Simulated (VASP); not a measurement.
Energy against volume of VN (rock salt). All values below come from PBE GGA with D4 dispersion, VASP's PBE PAW potentials (set 64) (plane waves; VASP). Numerical set-up: 520 eV cut-off, 15×15×15 Γ-centred mesh, first-order Methfessel-Paxton smearing of 0.10 eV, potentials V_sv N.

```json
[
 {"V (Å³/atom)": "8.264", "E (eV/atom)": "-10.01708"},
 {"V (Å³/atom)": "8.520", "E (eV/atom)": "-10.02548"},
 {"V (Å³/atom)": "8.776", "E (eV/atom)": "-10.01811"},
 {"V (Å³/atom)": "9.031", "E (eV/atom)": "-9.99801"}
]
```

Fit these four points and predict the energy of the run at 8.009 Å³/atom.

A cubic in V^(−2/3), the third-order Birch-Murnaghan form, passes through the four points with V0 = 8.52 Å³/atom and B0 = 327 GPa, and gives -9.9895 eV/atom there. The run gave -9.9902 eV/atom, -0.7 meV/atom from the fit; all five points give B0 = 323 GPa.

The compound is VN in the rock salt structure, which distorts at low temperature. It was relaxed first. The run is not spin-polarised, so no magnetic state was tried.
